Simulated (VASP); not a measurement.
# CdNi2O4 (Fd-3m) in VASP: single point with PBE+U

Aim: the single point of CdNi2O4 with PBE+U.

Program: VASP 6.6.1. These are calculated values, not measurements. Logs are shortened: lines on timing, memory, paths and dates and some standing lists are left out, and cuts for length are marked.

## (1) Starting point

The structure is cubic, space group Fd-3m (No. 227). The conventional cell has a = 8.579 Å, b = 8.579 Å, c = 8.579 Å, α = 90.00°, β = 90.00°, γ = 90.00°. Cd (site symmetry -43m) has 4 O at 2.10 Å as nearest neighbours. Around Ni (site symmetry -3m) lie 6 O at 2.02 Å. O (site symmetry 3m) has 3 Ni at 2.02 Å and 1 Cd at 2.10 Å as nearest neighbours.

The cell was built by a generator and needn't be a form met in nature.

## (2) Single point, PBE+U, collinear spin, twin_end start

The input, INCAR:

```
PREC     = Accurate       # precision mode
ENCUT    = 520            # plane-wave cutoff, eV
EDIFF    = 1E-6           # SCF threshold, eV
ISMEAR   = -1             # smearing method
SIGMA    = 0.1            # smearing width, eV
LREAL    = False          # projectors in reciprocal space
LASPH    = True           # aspherical terms in the spheres
NELM     = 150            # most SCF steps
ALGO     = Normal         # electronic algorithm
ISIF     = 2              # what is computed and relaxed
LWAVE    = False          # write WAVECAR
LCHARG   = True           # write CHGCAR
ISPIN    = 2              # spin polarisation
MAGMOM   = -0.01 -0.01 1.21 1.21 1.21 1.21 -0.08 -0.08 -0.08 -0.08 -0.08 -0.08 -0.08 -0.08 # initial moments
LORBIT   = 11             # projections on sites
LMAXMIX  = 4              # l up to which the mixer works
LDAU     = True           # DFT+U
LDAUTYPE = 2            
LDAUL    = -1 2 -1        # shell
LDAUU    = 0 3.63 0       # U, eV
LDAUJ    = 0 0 0        
LDAUPRINT= 1            
GGA      = PE             # functional
LELF     = True           # ELF
LVHAR    = True         
NBANDS   = 73             # bands
```

The input, KPOINTS:

```
regular mesh
0
Gamma
  5 5 5
```

The input, POSCAR:

```
CdNi2O4
1.0
    0.0000000000      4.2896898100      4.2896898100
    4.2896898100      0.0000000000      4.2896898100
    4.2896898100      4.2896898100      0.0000000000
Cd Ni O
2 4 8
Direct
    0.0000000000      0.0000000000      0.0000000000
    0.2500000000      0.2500000000      0.2500000000
    0.6250000000      0.6250000000      0.6250000000
    0.1250000000      0.6250000000      0.6250000000
    0.6250000000      0.6250000000      0.1250000000
    0.6250000000      0.1250000000      0.6250000000
    0.3912000000      0.3912000000      0.3912000000
    0.4236000000      0.8588000000      0.8588000000
    0.3912000000      0.3912000000      0.8264000000
    0.8588000000      0.4236000000      0.8588000000
    0.8264000000      0.3912000000      0.3912000000
    0.8588000000      0.8588000000      0.8588000000
    0.3912000000      0.8264000000      0.3912000000
    0.8588000000      0.8588000000      0.4236000000
```

Potentials or basis: VASP PAW PBE potentials, release 64 (Cd, Ni, O).

Run with:

```bash
> cat potpaw_PBE.64/Cd/POTCAR potpaw_PBE.64/Ni/POTCAR potpaw_PBE.64/O/POTCAR > POTCAR
> mpirun -np 1 vasp_std > vasp.out
```

OUTCAR:

```text
PREC = Accurate
   ENCUT = 520
   EDIFF = 1E-6
   ISMEAR = -1
   LREAL = False
   LASPH = True
   NELM = 150
   ISIF = 2
   ISPIN = 2
   LORBIT = 11
   GGA = PE

 ion  position               nearest neighbor table
   1  0.000  0.000  0.000-  12 2.10  10 2.10   8 2.10  14 2.10   2 3.71   2 3.71   2 3.71   2 3.71

   2  0.250  0.250  0.250-   7 2.10   9 2.10  11 2.10  13 2.10   1 3.71   1 3.71   1 3.71   1 3.71

   3  0.625  0.625  0.625-   8 2.02   9 2.02  10 2.02  11 2.02  13 2.02  14 2.02   4 3.03   5 3.03
                             6 3.03   5 3.03   6 3.03   4 3.03
   4  0.125  0.625  0.625-   9 2.02  10 2.02  13 2.02  14 2.02   7 2.02  12 2.02   3 3.03   5 3.03
                             6 3.03   3 3.03   5 3.03   6 3.03
   5  0.625  0.625  0.125-   8 2.02  10 2.02  11 2.02  13 2.02  12 2.02   7 2.02   3 3.03   3 3.03
                             4 3.03   6 3.03   6 3.03   4 3.03
   6  0.625  0.125  0.625-   8 2.02   9 2.02  11 2.02  14 2.02  12 2.02   7 2.02   3 3.03   5 3.03
                             3 3.03   4 3.03   5 3.03   4 3.03
   7  0.391  0.391  0.391-   4 2.02   5 2.02   6 2.02   2 2.10
   8  0.424  0.859  0.859-   5 2.02   6 2.02   3 2.02   1 2.10
   9  0.391  0.391  0.826-   4 2.02   6 2.02   3 2.02   2 2.10
  10  0.859  0.424  0.859-   4 2.02   5 2.02   3 2.02   1 2.10
  11  0.826  0.391  0.391-   5 2.02   6 2.02   3 2.02   2 2.10
  12  0.859  0.859  0.859-   4 2.02   5 2.02   6 2.02   1 2.10
  13  0.391  0.826  0.391-   4 2.02   5 2.02   3 2.02   2 2.10
  14  0.859  0.859  0.424-   4 2.02   6 2.02   3 2.02   1 2.10

  LATTYP: Found a face centered cubic cell.
 ALAT       =     8.5793796200

  Lattice vectors:

 A1 = (   0.0000000000,   4.2896898100,   4.2896898100)
 A2 = (   4.2896898100,   0.0000000000,   4.2896898100)
 A3 = (   4.2896898100,   4.2896898100,   0.0000000000)

Analysis of symmetry for initial positions (statically):
=====================================================================
 Subroutine PRICEL returns:
 Original cell was already a primitive cell.

 Routine SETGRP: Setting up the symmetry group for a
 face centered cubic supercell.

 Subroutine GETGRP returns: Found 48 space group operations
 (whereof 24 operations were pure point group operations)
 out of a pool of 48 trial point group operations.

The static configuration has the point symmetry T_d .
 The point group associated with its full space group is O_h .

Analysis of symmetry for dynamics (positions and initial velocities):
=====================================================================
 Subroutine PRICEL returns:
 Original cell was already a primitive cell.

 Routine SETGRP: Setting up the symmetry group for a
 face centered cubic supercell.

 Subroutine GETGRP returns: Found 48 space group operations
 (whereof 24 operations were pure point group operations)
 out of a pool of 48 trial point group operations.

The dynamic configuration has the point symmetry T_d .
 The point group associated with its full space group is O_h .

Analysis of structural, dynamic, and magnetic symmetry:
=====================================================================
 Subroutine PRICEL returns:
 Original cell was already a primitive cell.

 Routine SETGRP: Setting up the symmetry group for a
 face centered cubic supercell.

 Subroutine GETGRP returns: Found 48 space group operations
 (whereof 24 operations were pure point group operations)
 out of a pool of 48 trial point group operations.

The overall configuration has the point symmetry T_d .
 The point group associated with its full space group is O_h .

 Subroutine INISYM returns: Found 48 space group operations
 (whereof 24 operations are pure point group operations),
 and found     1 'primitive' translations

----------------------------------------------------------------------------------------

                                     Primitive cell

  volume of cell :     157.8729

  direct lattice vectors                    reciprocal lattice vectors
     0.000000000  4.289689810  4.289689810    -0.116558544  0.116558544  0.116558544
     4.289689810  0.000000000  4.289689810     0.116558544 -0.116558544  0.116558544
     4.289689810  4.289689810  0.000000000     0.116558544  0.116558544 -0.116558544

  length of vectors
     6.066537508  6.066537508  6.066537508     0.201885321  0.201885321  0.201885321

  position of ions in fractional coordinates (direct lattice)
[... 123 lines left out ...]
 spin polarized calculation
  energy-cutoff  :      520.00
  volume of cell :      157.87
 maximum number of plane-waves:      4279
 NGX is ok and might be reduce to    48
   NGX = 23   NGY = 23   NGZ = 23

 number of electron     111.9999992 magnetization      11.0086202

atom =   3  type =  2  l = 2

 onsite density matrix

spin component  1
[... 116 lines left out ...]
  o =  0.2900  v =  0.0000  0.0000  0.0000  0.0000  0.0000  0.0000  0.0254  0.0000  0.0254  0.9994      0.0000  0.0000  0.0000  0.0000  0.0000  0.0000  0.0000  0.0000  0.0000  0.0000
  o =  0.2900  v =  0.0000  0.0000  0.0000  0.0000  0.0000  0.0293 -0.0147  0.9994  0.0147 -0.0000      0.0000  0.0000  0.0000  0.0000  0.0000  0.0000  0.0000  0.0000  0.0000  0.0000
  o =  0.8870  v =  0.0350 -0.0182  0.9988  0.0168 -0.0229  0.0000  0.0000  0.0000  0.0000  0.0000      0.0000  0.0000  0.0000  0.0000  0.0000  0.0000  0.0000  0.0000  0.0000  0.0000
  o =  0.8870  v =  0.0008  0.0299  0.0229  0.0307  0.9988  0.0000  0.0000  0.0000  0.0000  0.0000      0.0000  0.0000  0.0000  0.0000  0.0000  0.0000  0.0000  0.0000  0.0000  0.0000
  o =  0.9710  v =  0.0697 -0.7387 -0.0037 -0.6690  0.0427  0.0000  0.0000  0.0000  0.0000  0.0000      0.0000  0.0000  0.0000  0.0000  0.0000  0.0000  0.0000  0.0000  0.0000  0.0000
  o =  0.9710  v =  0.8128 -0.3461 -0.0427  0.4667 -0.0037  0.0000  0.0000  0.0000  0.0000  0.0000      0.0000  0.0000  0.0000  0.0000  0.0000  0.0000  0.0000  0.0000  0.0000  0.0000
  o =  0.9747  v =  0.0000  0.0000  0.0000  0.0000  0.0000 -0.0195 -0.6967  0.0009 -0.7162  0.0359      0.0000  0.0000  0.0000  0.0000  0.0000  0.0000  0.0000  0.0000  0.0000  0.0000
  o =  0.9747  v =  0.0000  0.0000  0.0000  0.0000  0.0000 -0.8157  0.4248  0.0359 -0.3909 -0.0009      0.0000  0.0000  0.0000  0.0000  0.0000  0.0000  0.0000  0.0000  0.0000  0.0000
  o =  0.9753  v = -0.5774 -0.5774 -0.0000  0.5774 -0.0000  0.0000  0.0000  0.0000  0.0000  0.0000      0.0000  0.0000  0.0000  0.0000  0.0000  0.0000  0.0000  0.0000  0.0000  0.0000
  o =  0.9754  v =  0.0000  0.0000  0.0000  0.0000  0.0000 -0.5774 -0.5774  0.0000  0.5774  0.0000      0.0000  0.0000  0.0000  0.0000  0.0000  0.0000  0.0000  0.0000  0.0000  0.0000

 number of electron     111.9999988 magnetization       4.0000106

 Free energy of the ion-electron system (eV)
  ---------------------------------------------------
  ext. energy  EPLUGINS =         0.00000000
  ---------------------------------------------------
  free energy    TOTEN  =       -67.80914886 eV

  energy without entropy =      -67.57504718  energy(sigma->0) =      -67.69209802

 E-fermi :   3.3970     XC(G=0): -11.3099

 val. band max:        3.3954159216   @ k =  -0.2000   0.2000   0.0000
 cond. band min:       3.4195393438   @ k =   0.4000   0.0000   0.0000
 fundamental gap:      0.0241234222
 Fermi energy:         3.3969516805

 spin component 1

 k-point     1 :       0.0000    0.0000    0.0000
  band No.  band energies     occupation
      1     -15.2037      1.00000
      2     -14.1938      1.00000
      3     -13.9159      1.00000
      4     -13.9159      1.00000
      5     -13.9159      1.00000
      6     -13.8646      1.00000
[... 699 lines left out ...]
     67      12.5463      0.00000
     68      12.8507      0.00000
 Fermi energy:         3.3969516805

 spin component 2

 k-point     1 :       0.0000    0.0000    0.0000
  band No.  band energies     occupation
      1     -15.3317      1.00000
      2     -14.3452      1.00000
      3     -14.0248      1.00000
      4     -14.0248      1.00000
      5     -14.0248      1.00000
      6     -13.9442      1.00000
[... 699 lines left out ...]
     67      12.6424      0.00000
     68      12.8866      0.00000
 [bands above 68 left out]

------------------------ aborting loop because EDIFF is reached ----------------------------------------

  FORCE on cell =-STRESS in cart. coord.  units (eV):
  Direction    XX          YY          ZZ          XY          YZ          ZX
  --------------------------------------------------------------------------------------
  -------------------------------------------------------------------------------------
  Total       -0.1008256     -0.1008256     -0.1008256      0.0000000      0.0000000      0.0000000
  in kB       -1.0232314     -1.0232314     -1.0232314      0.0000000      0.0000000      0.0000000
  external PRESSURE =      -1.0232314 kB  Pullay stress =       0.0000000 kB

 VOLUME and BASIS-vectors are now :
 -----------------------------------------------------------------------------
  energy-cutoff  :      520.00
  volume of cell :      157.87
      direct lattice vectors                 reciprocal lattice vectors
     0.000000000  4.289689810  4.289689810    -0.116558544  0.116558544  0.116558544
     4.289689810  0.000000000  4.289689810     0.116558544 -0.116558544  0.116558544
     4.289689810  4.289689810  0.000000000     0.116558544  0.116558544 -0.116558544

 POSITION                                       TOTAL-FORCE (eV/Angst)
 -----------------------------------------------------------------------------------
      0.00000      0.00000      0.00000         0.000000      0.000000      0.000000
      2.14484      2.14484      2.14484         0.000000      0.000000      0.000000
      5.36211      5.36211      5.36211         0.000000      0.000000      0.000000
      5.36211      3.21727      3.21727         0.000000      0.000000      0.000000
      3.21727      3.21727      5.36211         0.000000      0.000000      0.000000
      3.21727      5.36211      3.21727         0.000000      0.000000      0.000000
      3.35625      3.35625      3.35625         0.801740      0.801740      0.801740
      7.36797      5.50110      5.50110        -0.801740      0.801740      0.801740
      5.22313      5.22313      3.35625        -0.801740     -0.801740      0.801740
      5.50110      7.36797      5.50110         0.801740     -0.801740      0.801740
      3.35625      5.22313      5.22313         0.801740     -0.801740     -0.801740
      7.36797      7.36797      7.36797        -0.801740     -0.801740     -0.801740
      5.22313      3.35625      5.22313        -0.801740      0.801740     -0.801740
      5.50110      5.50110      7.36797         0.801740      0.801740     -0.801740
 -----------------------------------------------------------------------------------
    total drift:                                0.000000      0.000000      0.000000

  FREE ENERGIE OF THE ION-ELECTRON SYSTEM (eV)
  ---------------------------------------------------
  free  energy   TOTEN  =       -67.8091488578 eV

  energy  without entropy=      -67.5750471792  energy(sigma->0) =      -67.69209802

 total charge

# of ion       s       p       d       tot
------------------------------------------
    1        0.381   0.367   9.627  10.374
    2        0.381   0.367   9.627  10.374
    3        0.383   0.509   8.170   9.062
    4        0.383   0.509   8.170   9.062
    5        0.383   0.509   8.170   9.062
    6        0.383   0.509   8.170   9.062
    7        1.570   3.374   0.000   4.944
    8        1.570   3.374   0.000   4.944
    9        1.570   3.374   0.000   4.944
   10        1.570   3.374   0.000   4.944
   11        1.570   3.374   0.000   4.944
   12        1.570   3.374   0.000   4.944
   13        1.570   3.374   0.000   4.944
   14        1.570   3.374   0.000   4.944
--------------------------------------------------
tot         14.852  29.763  51.933  96.547

 magnetization (x)

# of ion       s       p       d       tot
------------------------------------------
    1        0.014   0.007  -0.024  -0.003
    2        0.014   0.007  -0.024  -0.003
    3        0.007   0.009   1.187   1.204
    4        0.007   0.009   1.187   1.204
    5        0.007   0.009   1.187   1.204
    6        0.007   0.009   1.187   1.204
    7        0.009  -0.104   0.000  -0.094
    8        0.009  -0.104   0.000  -0.094
    9        0.009  -0.104   0.000  -0.094
   10        0.009  -0.104   0.000  -0.094
   11        0.009  -0.104   0.000  -0.094
   12        0.009  -0.104   0.000  -0.094
   13        0.009  -0.104   0.000  -0.094
   14        0.009  -0.104   0.000  -0.094
--------------------------------------------------
tot          0.131  -0.776   4.701   4.056
```

It took 3.2 min on 1 thread of Intel Xeon 6975P-C (Granite Rapids), shared host; peak memory 0.49 GiB.

What came out:

* Free energy: -67.8091 eV
* Pressure: -0.1 GPa
* Largest force: 1.389 eV/Å
* Band gap on the k mesh: none (metal or under the smearing width)
* Net moment: 4.00 μB per cell
* Site moments: Cd -0.00; Ni +1.20; O -0.09 μB
* Valence electrons inside the program's atomic spheres: Cd 10.37; Ni 9.06; O 4.94

Forces on the atoms (eV/Å):
```
Cd   0.000  0.000  0.000
Cd   0.000  0.000  0.000
Ni   0.000  0.000  0.000
Ni   0.000  0.000  0.000
Ni   0.000  0.000  0.000
Ni   0.000  0.000  0.000
O    0.802  0.802  0.802
O   -0.802  0.802  0.802
O   -0.802 -0.802  0.802
O    0.802 -0.802  0.802
O    0.802 -0.802 -0.802
O   -0.802 -0.802 -0.802
O   -0.802  0.802 -0.802
O    0.802  0.802 -0.802
```

Eigenvalues of the final occupation matrices:
```
    site  spin  trace               eigenvalues
site 3 d     1   4.69  0.89 0.89 0.97 0.97 0.98
site 3 d     2   3.50  0.29 0.29 0.97 0.97 0.98
site 4 d     1   4.69  0.89 0.89 0.97 0.97 0.98
site 4 d     2   3.50  0.29 0.29 0.97 0.97 0.98
site 5 d     1   4.69  0.89 0.89 0.97 0.97 0.98
site 5 d     2   3.50  0.29 0.29 0.97 0.97 0.98
site 6 d     1   4.69  0.89 0.89 0.97 0.97 0.98
site 6 d     2   3.50  0.29 0.29 0.97 0.97 0.98
```

Caveat: forces of over 1 eV/Å show positions far from the minimum, so gaps and moduli don't describe the material at rest. The state reached can hang on the start; a lower one may exist.
